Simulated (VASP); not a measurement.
Computed with PBE GGA with D3 dispersion (Becke-Johnson damping), VASP's PBE PAW potentials (set 64) (plane waves; VASP).

VASP ran on this input.

INCAR:
```
ALGO=Normal
EDIFF=1E-7
ENCUT=400
GGA=PE
ISIF=2
ISMEAR=-5
IVDW=12
LASPH=T
LCHARG=T
LEFG=T
LMAXMIX=6
LORBIT=11
LREAL=F
LWAVE=F
NEDOS=601
NELM=100
PREC=Accurate
SYSTEM=HgI2
```

KPOINTS:
```
Automatic mesh
0
Gamma
7 7 2
0 0 0
```

### POSCAR
```
HgI2
1
    2.2761225202    -3.7634904227     0.0000000000
    2.2761225202     3.7634904227     0.0000000000
    0.0000000000     0.0000000000    13.5702540136
Hg I
2 4
Direct
  0.3421374820   0.6578625180   0.9968609522
  0.6578625180   0.3421374820   0.4968609522
  0.0862859199   0.9137140801   0.8589853985
  0.9137140801   0.0862859199   0.3589853985
  0.6026856321   0.3973143679   0.1323536493
  0.3973143679   0.6026856321   0.6323536493
```

POTCAR, in this order: Hg I (PBE.64 set). Program: vasp_std.

What VASP printed:

### OUTCAR
```
 ion  position               nearest neighbor table
   1  0.342  0.658  0.997-   3 2.69   5 2.69   5 3.44   5 3.44   3 3.47   3 3.47
   2  0.658  0.342  0.497-   4 2.69   6 2.69   6 3.44   6 3.44   4 3.47   4 3.47
   3  0.086  0.914  0.859-   1 2.69   1 3.47   1 3.47
   4  0.914  0.086  0.359-   2 2.69   2 3.47   2 3.47
   5  0.603  0.397  0.132-   1 2.69   1 3.44   1 3.44
   6  0.397  0.603  0.632-   2 2.69   2 3.44   2 3.44
  LATTYP: Found a base centered orthorhombic cell.
 ALAT       =     4.5522450404
 B/A-ratio  =     1.6534656589
 C/A-ratio  =     2.9810025368
 Subroutine PRICEL returns:
 Original cell was already a primitive cell.
 Subroutine GETGRP returns: Found  4 space group operations
The static configuration has the point symmetry C_1h.
 The point group associated with its full space group is C_2v.
The dynamic configuration has the point symmetry C_1h.
 Subroutine INISYM returns: Found  4 space group operations
 Subroutine IBZKPT returns following result:
 Found     32 irreducible k-points:

 Following reciprocal coordinates:
            Coordinates               Weight
  0.000000  0.000000  0.000000      1.000000
  0.142857  0.000000  0.000000      4.000000
...
```

**OSZICAR**
```
       N       E                     dE             d eps       ncg     rms          rms(c)
DAV:   1     0.310814068581E+03    0.31081E+03   -0.18990E+04  1984   0.115E+03
DAV:   2     0.122361450102E+02   -0.29858E+03   -0.29248E+03  2433   0.261E+02
DAV:   3    -0.846049934477E+01   -0.20697E+02   -0.20608E+02  2292   0.700E+01
DAV:   4    -0.884053900824E+01   -0.38004E+00   -0.37981E+00  2471   0.970E+00
DAV:   5    -0.884439451946E+01   -0.38555E-02   -0.38551E-02  2384   0.113E+00    0.105E+01
DAV:   6    -0.804171165958E+01    0.80268E+00   -0.18105E+00  2106   0.131E+01    0.874E+00
DAV:   7    -0.799803772480E+01    0.43674E-01   -0.77557E-01  2250   0.434E+00    0.371E+00
DAV:   8    -0.799286194577E+01    0.51758E-02   -0.12053E-01  2187   0.303E+00    0.936E-01
DAV:   9    -0.799258540558E+01    0.27654E-03   -0.15697E-02  2320   0.120E+00    0.327E-01
DAV:  10    -0.799227146609E+01    0.31394E-03   -0.18863E-03  2257   0.360E-01    0.104E-01
DAV:  11    -0.799228646386E+01   -0.14998E-04   -0.43599E-04  2278   0.125E-01    0.548E-02
DAV:  12    -0.799229879001E+01   -0.12326E-04   -0.50846E-05  2313   0.467E-02    0.277E-02
DAV:  13    -0.799230500705E+01   -0.62170E-05   -0.95191E-06  2264   0.225E-02    0.152E-02
DAV:  14    -0.799230553978E+01   -0.53273E-06   -0.31607E-06  2299   0.746E-03    0.478E-03
DAV:  15    -0.799230549397E+01    0.45801E-07   -0.37550E-07  1777   0.424E-03
   1 F= -.98589155E+01 E0= -.98589155E+01  d E =0.000000E+00
```

OUTCAR:
```
------------------------ aborting loop because EDIFF is reached ----------------------------------------
 Edisp (eV)   -1.86661
  FORCE on cell =-STRESS in cart. coord.  units (eV):
  Direction    XX          YY          ZZ          XY          YZ          ZX
  --------------------------------------------------------------------------------------
  Total      -0.03554    -0.13901    -0.06415     0.00000     0.00000     0.00000
  in kB      -0.24495    -0.95800    -0.44206     0.00000     0.00000     0.00000
  external pressure =       -0.55 kB  Pullay stress =        0.00 kB
  volume of cell :      232.49
      direct lattice vectors                 reciprocal lattice vectors
     2.276122520 -3.763490423  0.000000000     0.219671830 -0.132855393  0.000000000
     2.276122520  3.763490423  0.000000000     0.219671830  0.132855393  0.000000000
     0.000000000  0.000000000 13.570254014     0.000000000  0.000000000  0.073690588
 POSITION                                       TOTAL-FORCE (eV/Angst)
 -----------------------------------------------------------------------------------
      2.27612      1.18823     13.52766         0.000000     -0.017272      0.008924
      2.27612     -1.18823      6.74253         0.000000      0.017272      0.008924
      2.27612      3.11402     11.65665         0.000000     -0.008240     -0.000576
      2.27612     -3.11402      4.87152         0.000000      0.008240     -0.000576
      2.27612     -0.77291      1.79607         0.000000     -0.011788     -0.008349
      2.27612      0.77291      8.58120         0.000000      0.011788     -0.008349
 -----------------------------------------------------------------------------------
    total drift:                               -0.000000     -0.000000     -0.000961
  FREE ENERGIE OF THE ION-ELECTRON SYSTEM (eV)
  ---------------------------------------------------
  free  energy   TOTEN  =        -9.8589154619 eV

  energy  without entropy=       -9.8589154619  energy(sigma->0) =       -9.85891546

 total charge

# of ion       s       p       d       tot
------------------------------------------
    1        0.743   0.286   9.383  10.412
    2        0.743   0.286   9.383  10.412
    3        1.520   2.734   0.018   4.272
    4        1.520   2.734   0.018   4.272
    5        1.521   2.731   0.019   4.270
    6        1.521   2.731   0.019   4.270
--------------------------------------------------
tot          7.568  11.501  18.840  37.909
```
(Selected blocks of OUTCAR.)

The structure comes from a measured HgI2 entry (Cmc2_1) of the Crystallography Open Database, whose conditions weren't checked. It was relaxed first.
